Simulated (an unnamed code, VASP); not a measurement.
## TlGa in two plane-wave programs

Aim: how closely do two programs agree when they are given the same cell, functional and k mesh? The cell is generated by rule, not measured, and may not be a known phase. The two relaxations start from unlike cells of this crystal (the structure described is the unnamed code's start), so only their ends are compared.

Program: the unnamed code. Level of theory: plane waves, with VASP 6.6.1 beside it; PBE. Results are calculated unless marked as measured.

The structure was built from a prototype and need not be the compound's stable phase.

### Step 1. Set-up

The structure is cubic, space group Fm-3m (No. 225). The conventional cell has a = 5.282 Å, b = 5.282 Å, c = 5.282 Å, α = 90.00°, β = 90.00°, γ = 90.00°. Nearest to Tl lie 6 Ga at 2.64 Å. Nearest to Ga lie 6 Tl at 2.64 Å. Farther neighbours are not listed.

As a file:

```cif
data_structure
_symmetry_space_group_name_H-M 'Fm-3m'
_symmetry_Int_Tables_number 225
_cell_length_a 5.2821
_cell_length_b 5.2821
_cell_length_c 5.2821
_cell_angle_alpha 90.000
_cell_angle_beta 90.000
_cell_angle_gamma 90.000
_cell_volume 147.37
loop_
_atom_site_label
_atom_site_type_symbol
_atom_site_symmetry_multiplicity
_atom_site_Wyckoff_symbol
_atom_site_fract_x
_atom_site_fract_y
_atom_site_fract_z
_atom_site_occupancy
Tl1 Tl 4 a 0.00000 0.00000 0.00000 1
Ga1 Ga 4 b 0.50000 0.00000 0.00000 1
```

### Step 2. VASP: relaxation of cell and atoms, PBE

The relaxed volume is the usual yardstick between codes: in a stiff, nearly cubic crystal its relative difference is about their pressure difference at one cell divided by the bulk modulus.

Lines of VASP's logs that name or quote its potential files are left out.

INCAR

```
SYSTEM = TlGa
PREC = Accurate
ENCUT = 500
EDIFF = 1E-07
NELM = 120
ISMEAR = 0
SIGMA = 0.1
LREAL = .FALSE.
ALGO = Normal
GGA = PE
NBANDS = 19
LORBIT = 11
LWAVE = .FALSE.
LCHARG = .FALSE.
ISIF = 3
IBRION = 2
NSW = 80
EDIFFG = -0.005
LASPH = .TRUE.
GGA_COMPAT = .FALSE.
NELMIN = 4
```

POSCAR

```
TlGa
1.0
    0.0000000000      2.9901603615      2.9901603615
    2.9901603615      0.0000000000      2.9901603615
    2.9901603615      2.9901603615      0.0000000000
Tl Ga
1 1
Direct
    0.0000000000      0.0000000000      0.0000000000
    0.5000000000      0.5000000000      0.5000000000
```

KPOINTS

```
Automatic mesh
0
Gamma
6 6 6
0 0 0
```

The projector-augmented-wave data sets are Tl_d and Ga_d (PBE family, release 64).

Run with:

```bash
> mpirun -np 1 vasp_std
```

Numbers of over 12 decimals in the logs are rounded to 6 here.

What it wrote:

```text
[banner, memory and clock lines left out]
running    1 mpi-ranks, on    1 nodes
 distrk:  each k-point on    1 cores,    1 groups
 distr:  one band on    1 cores,    1 groups

 POSCAR found type information on POSCAR TlGa
 POSCAR found :  2 types and       2 ions
 LDA part: xc-table for (Slater+PW92), standard interpolation
 POSCAR, INCAR and KPOINTS ok, starting setup
 FFT: planning ... GRIDC
 FFT: planning ... GRID_SOFT
 FFT: planning ... GRID
 WAVECAR not read
 entering main loop
       N       E                     dE             d eps       ncg     rms          rms(c)
DAV:   1     0.157684513217E+03    0.15768E+03   -0.12998E+04   619   0.183E+03
DAV:   2     0.552061579170E+01   -0.15216E+03   -0.14792E+03   634   0.396E+02
DAV:   3    -0.460998777136E+01   -0.10131E+02   -0.10076E+02   659   0.883E+01
DAV:   4    -0.478187529508E+01   -0.17189E+00   -0.17180E+00   686   0.116E+01
DAV:   5    -0.478595819844E+01   -0.40829E-02   -0.40818E-02   686   0.175E+00    0.279E+00
DAV:   6    -0.474114405792E+01    0.44814E-01   -0.93968E-02   686   0.294E+00    0.196E+00
DAV:   7    -0.473568134892E+01    0.54627E-02   -0.30629E-02   670   0.152E+00    0.833E-01
DAV:   8    -0.473542859879E+01    0.25275E-03   -0.24263E-03   670   0.462E-01    0.944E-02
DAV:   9    -0.473541855692E+01    0.10042E-04   -0.67035E-05   746   0.803E-02    0.137E-02
DAV:  10    -0.473542837423E+01   -0.98173E-05   -0.11805E-05   675   0.228E-02    0.601E-03
DAV:  11    -0.473542802158E+01    0.35264E-06   -0.24519E-07   623   0.425E-03    0.109E-03
DAV:  12    -0.473542804171E+01   -0.20130E-07   -0.65801E-08   489   0.182E-03
   1 F= -.47354280E+01 E0= -.47308875E+01  d E =-.473543E+01
 curvature:   0.00 expect dE= 0.000E+00 dE for cont linesearch  0.000E+00
 trial: gam= 0.00000 g(F)=  0.289E-59 g(S)=  0.521E-03 ort = 0.000E+00 (trialstep = 0.100E+01)
 search vector abs. value=  0.521E-03
 bond charge predicted
       N       E                     dE             d eps       ncg     rms          rms(c)
DAV:   1    -0.474696833051E+01   -0.11540E-01   -0.17016E-01   686   0.483E+00    0.607E-01
DAV:   2    -0.473759932095E+01    0.93690E-02   -0.17900E-02   686   0.155E+00    0.239E-01
DAV:   3    -0.473594324081E+01    0.16561E-02   -0.38052E-03   716   0.632E-01    0.133E-01
DAV:   4    -0.473575871472E+01    0.18453E-03   -0.32473E-04   680   0.198E-01    0.141E-02
DAV:   5    -0.473575220208E+01    0.65126E-05   -0.43940E-05   798   0.808E-02    0.818E-03
DAV:   6    -0.473575187154E+01    0.33053E-06   -0.21238E-06   728   0.164E-02    0.271E-03
DAV:   7    -0.473575187219E+01   -0.64119E-09   -0.20831E-07   513   0.448E-03
   2 F= -.47357519E+01 E0= -.47312349E+01  d E =-.323830E-03
 trial-energy change:   -0.000324  1 .order   -0.000322   -0.000521   -0.000124
 step:   1.3029(harm=  1.3124)  dis= 0.00000  next Energy=    -4.735771 (dE=-0.343E-03)
 bond charge predicted
       N       E                     dE             d eps       ncg     rms          rms(c)
DAV:   1    -0.473679986357E+01   -0.10480E-02   -0.15547E-02   692   0.145E+00    0.184E-01
DAV:   2    -0.473594196113E+01    0.85790E-03   -0.16562E-03   683   0.472E-01    0.720E-02
DAV:   3    -0.473579049594E+01    0.15147E-03   -0.34484E-04   719   0.190E-01    0.399E-02
DAV:   4    -0.473577134896E+01    0.19147E-04   -0.29278E-05   692   0.592E-02    0.411E-03
DAV:   5    -0.473577108420E+01    0.26475E-06   -0.37635E-06   790   0.236E-02    0.253E-03
DAV:   6    -0.473577098596E+01    0.98245E-07   -0.15308E-07   357   0.467E-03
   3 F= -.47357710E+01 E0= -.47312606E+01  d E =-.342944E-03
 curvature:  -0.66 expect dE=-0.929E-06 dE for cont linesearch -0.929E-06
 trial: gam=-0.04946 g(F)=  0.284E-59 g(S)=  0.142E-05 ort = 0.272E-04 (trialstep = 0.106E+01)
 search vector abs. value=  0.396E-08
 reached required accuracy - stopping structural energy minimisation
```

OUTCAR, selected parts (step 2):

```text
ion  position               nearest neighbor table
   1  0.000  0.000  0.000-   2 2.99   2 2.99   2 2.99   2 2.99   2 2.99   2 2.99
   2  0.500  0.500  0.500-   1 2.99   1 2.99   1 2.99   1 2.99   1 2.99   1 2.99

  LATTYP: Found a face centered cubic cell.
 ALAT       =     5.9803207230

 Subroutine GETGRP returns: Found 48 space group operations
 (whereof 48 operations were pure point group operations)

The static configuration has the point symmetry O_h .

 Found     16 irreducible k-points:

   k-points           NKPTS =     16   k-points in BZ     NKDIM =     16   number of bands    NBANDS=     19

   dimension x,y,z NGX =    32 NGY =   32 NGZ =   32
   dimension x,y,z NGXF=    64 NGYF=   64 NGZF=   64

   ENCUT  =  500.0 eV  36.75 Ry    6.06 a.u.   7.71  7.71  7.71*2*pi/ulx,y,z

   NELECT =      26.0000    total number of electrons

 k-points in reciprocal lattice and weights: Automatic mesh
   0.00000000  0.00000000  0.00000000       0.005
   0.16666667  0.00000000  0.00000000       0.037
   0.33333333  0.00000000  0.00000000       0.037
   0.50000000  0.00000000  0.00000000       0.019
   0.16666667  0.16666667  0.00000000       0.028
   0.33333333  0.16666667  0.00000000       0.111
   0.50000000  0.16666667  0.00000000       0.111
  -0.33333333  0.16666667  0.00000000       0.111
  -0.16666667  0.16666667  0.00000000       0.056
[...]
-0.33333333  0.33333333  0.16666667       0.111
  -0.33333333  0.50000000  0.16666667       0.056

 average (electrostatic) potential at core
       1 -84.7291       2 -65.6240

 E-fermi :   4.8729

 k-point     1 :       0.0000    0.0000    0.0000
  band No.  band energies     occupation
    ...
      7      -6.5022      2.00000
      8      -6.5022      2.00000
      9      -6.4884      2.00000
     10      -6.4884      2.00000
     11      -4.8633      2.00000
     12       5.7399      0.00000
     13       6.9661      0.00000
     14       6.9661      0.00000
     15       6.9661      0.00000
     16      12.5342      0.00000
    ...

 k-point     2 :       0.1667    0.0000    0.0000
  band No.  band energies     occupation
    ...
      8      -6.5079      2.00000
      9      -6.4823      2.00000
     10      -6.4823      2.00000
     11      -4.5034      2.00000
     12       3.5288      2.00000
     13       7.0482      0.00000
     14       7.0482      0.00000
     15       8.2342      0.00000
     16      11.0314      0.00000
     17      11.2289      0.00000
    ...

 k-point     3 :       0.3333    0.0000    0.0000
  band No.  band energies     occupation
    ...
      8      -6.5261      2.00000
      9      -6.4468      2.00000
     10      -6.4468      2.00000
     11      -3.4203      2.00000
     12       0.7682      2.00000
     13       7.3923      0.00000
     14       7.3923      0.00000
     15       8.5085      0.00000
     16       9.4910      0.00000
     17       9.4910      0.00000
    ...

  Total        0.0044259      0.0044259      0.0044259     -0.0000000     -0.0000000      0.0000000
  in kB        0.1315621      0.1315621      0.1315621     -0.0000000     -0.0000000      0.0000000
  external PRESSURE =       0.1315621 kB  Pullay stress =       0.0000000 kB

  energy-cutoff  :      500.00
  volume of cell :       53.90
      direct lattice vectors                 reciprocal lattice vectors
     0.000000000  2.998130709  2.998130709    -0.166770581  0.166770581  0.166770581
     2.998130709  0.000000000  2.998130709     0.166770581 -0.166770581  0.166770581
     2.998130709  2.998130709 -0.000000000     0.166770581  0.166770581 -0.166770581

 POSITION                                       TOTAL-FORCE (eV/Angst)
 -----------------------------------------------------------------------------------
      0.00000      0.00000      0.00000         0.000000      0.000000      0.000000
      2.99813      2.99813      2.99813        -0.000000     -0.000000     -0.000000
 -----------------------------------------------------------------------------------
    total drift:                                0.000000     -0.000000      0.000000

  FREE ENERGIE OF THE ION-ELECTRON SYSTEM (eV)
  ---------------------------------------------------
  free  energy   TOTEN  =        -4.7357709860 eV

  energy  without entropy=       -4.7267502103  energy(sigma->0) =       -4.73126060

 reached required accuracy - stopping structural energy minimisation

 total charge
# of ion       s       p       d       tot
------------------------------------------
    1        1.138   0.465   9.632  11.235
    2        1.065   0.484   9.934  11.483
--------------------------------------------------
tot          2.204   0.949  19.565  22.718

[... 3 further parts left out ...]
```

CONTCAR:

```
TlGa
   1.00000000000000
     0.0000000000000000    2.9981307086131328    2.9981307086131328
     2.9981307086131328    0.0000000000000000    2.9981307086131328
     2.9981307086131328    2.9981307086131328   -0.0000000000000000
  Tl              Ga
     1     1
Direct
     0.0000000000000000    0.0000000000000000    0.0000000000000000
     0.5000000000000000    0.5000000000000000    0.5000000000000000
```

The run keeps the 48 symmetry operations of its start, so it cannot find a distortion of lower symmetry.

### Step 3. The unnamed code: relaxation of cell and atoms, PBE

The unnamed code runs on its default PAW (the set named soft_2) files.

Its own start cell and the same functional, mesh and smearing now go to the unnamed code, which takes its cutoff from its data sets.

input.yaml

```yaml
crystal:
  lattice:
    - [0.0, 2.64103, 2.64103]
    - [2.64103, 0.0, 2.64103]
    - [2.64103, 2.64103, 0.0]
  atoms:
    - { symbol: Tl, position: [0.0, 0.0, 0.0] }
    - { symbol: Ga, position: [0.5, 0.5, 0.5] }
kpoints:
  mp_grid: { grid: [6, 6, 6] }
hamiltonian:
  xc: pbe
scf:
  occupations: { method: gaussian, width: 0.1 }
output:
  forces: true
  stress: true
  eigenvalues: true
relax:
  adjacent_minimum: "off"
  f_tol: 0.05
  max_steps: 80
  cell: { stress_tol: 0.5 }
```

Run with:

```bash
> dft run input.yaml --threads 4 --pin off --max-ram 8192MiB --backend cpu --events-out ev --progress --plain --runs-dir out
```

What it wrote:

```text
The last accepted step is kept in <dir> (removed where the run ends without a failure and the disk answers)
Engine: dft, x86_64-unknown-linux-gnu
Pseudopotentials: kind: paw
Pseudopotential: Tl, paw, valence charge 13, recommended cutoff 420 eV (normal), Tl.paw
Pseudopotential: Ga, paw, valence charge 13, recommended cutoff 420 eV (normal), Ga.paw
Functional definition: PBE
  parameter kappa = 0.804
  parameter beta = 0.066725
  exchange = pbe_x(kappa = kappa, mu = beta*pi^2/3)
  correlation = pbe_c(beta = beta)
Crystal: 2 atoms, lattice volume = 36.843 Å³
Basis set: ecut = 420 eV, 725 PW (Γ), exchange–correlation on 50×50×50 points (8 copies of the dense FFT grid, shifted against one another)
Bands: 17, of which v1, the nominal top of the filled ones, is band 13 counted from 1 (12 counted from 0)
Symmetry: 48 space group operations
Space group: Fm-3m (ITA 225), of the structure as read, at distance tolerance 3.3e-5 Å
k-points: 16 of 216
Non-local potential: Tl, projectors of the file, l = 0: 2, l = 1: 2, l = 2: 2, l = 3: 1
Non-local potential: Ga, projectors of the file, l = 0: 2, l = 1: 2, l = 2: 3, l = 3: 1
PAW form: soft (Blöchl's): semilocal exchange-correlation on the pseudo side does not see the compensation charge
PAW one-centre angular grid: Tl, 590 points (default); XC on 64 Gauss nodes
PAW one-centre angular grid: Ga, 590 points (default); XC on 64 Gauss nodes
Initial density: superposition of atomic densities (neutral atoms: chi_scale 0, normalization atom), corrected by the library's trained network
Initial wavefunctions: pseudopotential atomic-orbital guess
Functional: x = pbe(κ = 0.804, μ = 0.219515), c = pbe(β = 0.066725)
SCF iter   1: F=—  HF=-15225.687207 eV  |F-HF|=—  |Δ(HF+E_count)|=         —  Δρ=2.35e-3  dr2=2.83e-3  ethr=1.77e-3  ⟨swp⟩=5.6  Hψ=1430  notcnv=0
preconditioner: auto → none  [insulator: Δε(μ)=0.242 eV  Ē_g=17.032 eV  σ=0.100 eV  W_gap=0.66  n_scr=14 (ndim 8)  ℏωp=31.2 eV  f_vac=0.000  D(μ)=1.15/eV (n_scr^D=8)  ε∞_Penn≈4.4]
SCF iter   2: F=—  HF=-15225.685158 eV  |F-HF|=—  |Δ(HF+E_count)|=   2.05e-3  Δρ=6.97e-4  dr2=1.26e-4  ethr=1.09e-5  ⟨swp⟩=2.7  Hψ=576  notcnv=0
SCF iter   3: F=—  HF=-15225.685130 eV  |F-HF|=—  |Δ(HF+E_count)|=   2.82e-5  Δρ=2.79e-4  dr2=1.31e-5  ethr=4.86e-7  ⟨swp⟩=2.2  Hψ=413  notcnv=0  defer=1
SCF iter   4: F=—  HF=-15225.685129 eV  |F-HF|=—  |Δ(HF+E_count)|=   9.63e-7  Δρ=6.35e-5  dr2=5.35e-7  ethr=5.03e-8  ⟨swp⟩=2.0  Hψ=465  notcnv=0  defer=1
SCF iter   5: F=—  HF=-15225.685129 eV  |F-HF|=—  |Δ(HF+E_count)|=   4.67e-7  Δρ=2.63e-5  dr2=1.26e-7  ethr=2.06e-9  ⟨swp⟩=2.0  Hψ=470  notcnv=0  defer=1
SCF iter   6: F=-15225.685130 eV  HF=-15225.685130 eV  |F-HF|=1.08e-8  |Δ(HF+E_count)|=   8.76e-8  Δρ=7.20e-6  dr2=6.84e-9  ethr=3.85e-10  ⟨swp⟩=5.9  Hψ=1258  notcnv=0
SCF 1 converged in 6 iterations: F = -15225.685130 eV  dr2 = 6.84e-9
  greatest PAW one-centre occupation: 0.994 electrons in one spin orbital (limit 2), on the Ga atom at site 1 (counted from 0), in its partial waves of l = 2
relax step   1: F+E_penalty+E_count = -15225.68512955 eV  Δ(F+E_penalty+E_count) = +0.000e0 eV  max|allowed force component| = 7.967e-29 eV/Å  Δτ_max = 0.0000 Å  P = +30.719 GPa  Ω = 36.843 Å³  (6 SCF iters, dr2 threshold 1.00e-7 eV, accepted)
[...]
relax step   5: F+E_penalty+E_count = -15226.76574691 eV  Δ(F+E_penalty+E_count) = -1.908e-2 eV  max|allowed force component| = 1.464e-29 eV/Å  Δτ_max = 0.0000 Å  P = +1.282 GPa  Ω = 51.912 Å³  stress off target by 1.28e0 GPa  SCF on the basis re-selected at this cell (its energy is not comparable with the rows above)  (7 SCF iters)
[...]
relax step   6: F+E_penalty+E_count = -15226.77222649 eV  Δ(F+E_penalty+E_count) = -6.480e-3 eV  max|allowed force component| = 5.082e-29 eV/Å  Δτ_max = 0.0000 Å  P = +0.406 GPa  Ω = 53.225 Å³  energy of the carried Pulay correction = -3.473e-4 eV  (5 SCF iters, dr2 threshold 2.00e-7 eV, accepted)
[...]
relax step   7: F+E_penalty+E_count = -15226.77255032 eV  Δ(F+E_penalty+E_count) = -3.238e-4 eV  max|allowed force component| = 8.444e-29 eV/Å  Δτ_max = 0.0000 Å  P = +0.400 GPa  Ω = 53.225 Å³  stress off target by 4.00e-1 GPa  SCF on the basis re-selected at this cell (its energy is not comparable with the rows above)  (5 SCF iters)
basis re-selected at this cell: Δ(F+E_penalty+E_count) = -3.238e-4 eV, ΔP = -0.006 GPa vs the last step (what re-selecting the basis moved, of the pressure what is left beyond the Pulay correction that the steps carried, after the strain that the cell walked since its last selection, with what the two solves' SCF thresholds leave and, on support functions, any second-order correction that the steps lacked; it is no m [...]
SCF converged after 5 iterations
Free energy (F): -15226.772550 eV
Harris-Foulkes:  -15226.772550 eV  (|F-HF|=7.20e-10)
Internal energy: -15226.763412 eV  (E = F + TS)
E sigma→0 (E₀):  -15226.767981 eV
Entropy (-TS):   -0.009138 eV (-4.569 meV/atom)
Fermi energy:    8.510331 eV
--- Per-component energies (eV) ---
  E_band       = -66.281916
  E_kinetic    = 447.920810
  E_local      = -2927.726771  (includes V_loc(G=0)·N_el)
  E_nonlocal   = 738.267033
  E_hartree    = 1276.212062
  E_xc         = -299.325657
  E_vxc        = -199.271828  (∫ρ·V_xc dr)
  E_paw        = -12149.440758  (= ΣΔE_a)
  E_vpaw       = -677.895675  (= ΣTr[D̂ρ^β])
  E_aug_tail   = -0.000072  (compensation charges beyond the density's cutoff)
  E_ewald      = -2312.670060
  E_smearing   = -0.009138  (= −TS)
  E_closure    = 0.000000  (closes the sum)
  Σ components = -15226.772550   (vs F -15226.772550, Δ=0.00e0)
--- Forces (eV/Å), atoms counted from 1 ---
  atom   1  Tl    -0.00000000    -0.00000000     0.00000000
  atom   2  Ga     0.00000000    -0.00000000    -0.00000000
  max |Σ_I F_I| component: 1.68e-28 eV/Å
--- Stress (GPa, compression-positive) ---
        0.400411       0.000000       0.000000
        0.000000       0.400411       0.000000
        0.000000      -0.000000       0.400411
  P = ⅓ Tr σ = 0.4004 GPa (4.004 kbar)
--- Band table (eV; the first three rows and the last of 16) ---
  k-point 0: bands = [... 9 lower, -2.8543, -1.2876, 9.5159, 10.6311, 10.6311, 10.6311, 16.2553, 16.2553]
  k-point 1: bands = [... 9 lower, -2.8498, -0.9235, 7.2204, 10.7146, 10.7146, 11.9635, 14.7345, 14.9312]
  k-point 2: bands = [... 9 lower, -2.8135, 0.1732, 4.4148, 11.0629, 11.0629, 12.2183, 13.1782, 13.1782]
  k-point 15: bands = [... 9 lower, -2.7562, 2.6598, 4.2275, 5.7386, 7.0414, 10.8305, 14.8069, 15.3893]
--- Relaxed structure (5 steps of the walk, 5 accepted, 2 SCFs on fresh bases) ---
  F+E_penalty+E_count = -15226.77255032 eV   max|allowed force component| = 8.444e-29 eV/Å   (the final SCF, on the basis selected at the relaxed cell)
  cell:  # Å, volume = 53.2254 Å³
    - [0, 2.985587, 2.985587]
    - [2.985587, 0, 2.985587]
    - [2.985587, 2.985587, 0]
  atoms:
    - { symbol: Tl, position: [0, 0, 0] }
    - { symbol: Ga, position: [0.500000, 0.500000, 0.500000] }
```

Elapsed: 2.1 s, on 4 threads of Intel Xeon Platinum 8488C (Sapphire Rapids), shared host; peak memory 0.4 GiB.

The column dr2 measures how far the density is from self-consistency, as an energy; F and HF (Harris–Foulkes) agree once it is small.

### Step 4. Side by side

Known differences besides the potentials themselves: the cutoff is 420 eV in the unnamed code and 500 eV in VASP; the unnamed code adds a Pulay correction to the stress that steers its cell, VASP none. Total energies have different zeros and are not compared.

The two programs side by side:

```tsv
quantity	unnamed code	VASP	difference
volume (Å³)	53.23	53.90	-1.25 %
edge a after relaxation, in the typed setting (Å)	4.222	4.240	-0.42 %
```

### Step 5. Summary of results

```yaml
difference_in_volume_relaxation_of_cell_and_atoms_pbe: -1.2 %
```

What this shows: The difference in volume is -1.2 % (relaxation of cell and atoms, PBE), at about the 1.2 % picked in this series as the mark of a large difference, as far as the stopping tolerances let one tell. What causes the difference of the relaxation of cell and atoms, PBE pair stays open here. 2 further pairs of this series are not shown here. Such differences can come from data sets, numerical settings and the points named under the comparisons, not from the functional's error against experiment.

[Lines on the potential files, build, host, timing and source positions are cut from VASP's logs without a mark.]

[Logs are printed without paths, hosts, clocks, repeated set-up lines and the standing remarks that a program may print on its own settings, such as how far it seeks lower states.]

[Hosts, paths, dates, database ids (printed as entryN), source tags and the programs' standing remarks are cut or masked in the printed files.]

[VASP runs that did not converge can be left out without a line of their own.]
